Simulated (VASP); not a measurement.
Runs of VASP 6.6.1 on SnTeS. The cell holds a slab with vacuum, 3 atoms: a = 3.374 Å, b = 3.374 Å, c = 32.000 Å, α = 90.00°, β = 90.00°, γ = 120.00°. The cell was built by a generator and needn't be a form met in nature.

| cell | k mesh | gap on the mesh (eV) | largest force (eV/Å) | work function (eV) |
| --- | --- | --- | --- | --- |
| P3m1, 105.17 Å³/atom | 6 × 6 × 1 | none | 9.04 | (a) |
| P3m1, 119.12 Å³/atom | 6 × 6 × 1 | none | 0.01 | 5.60 |
| P3m1, 119.05 Å³/atom | 15 × 15 × 1 | none | - | - |
| P3m1, 119.12 Å³/atom | 15 × 15 × 1 | none | (b) | - |

Alike in all rows: task single point; level PBE+D3(BJ); potentials or basis VASP PAW PBE potentials, release 64 (Sn_d, S, Te); no spin polarisation; cutoff (eV) 520; smearing gaussian 0.1 eV.

Task: Fill in the values left out.

Result: (a) 5.59; (b) 0.03.

A k mesh can miss the band edges, and the runs leave out spin-orbit coupling on Sn, Te.

A gap of «none» marks a metal or a gap under the smearing width.

Run times: 4 timed runs behind this (PBE+D3(BJ) single point; inputs of 3 atoms) needed 2.6 to 8.7 min of wall time each, on one MPI rank of Intel Xeon Platinum 8375C (Ice Lake). Launch command: `mpirun -np 1 vasp_std > vasp.out`. The hosts were shared with other jobs, which can slow a run.
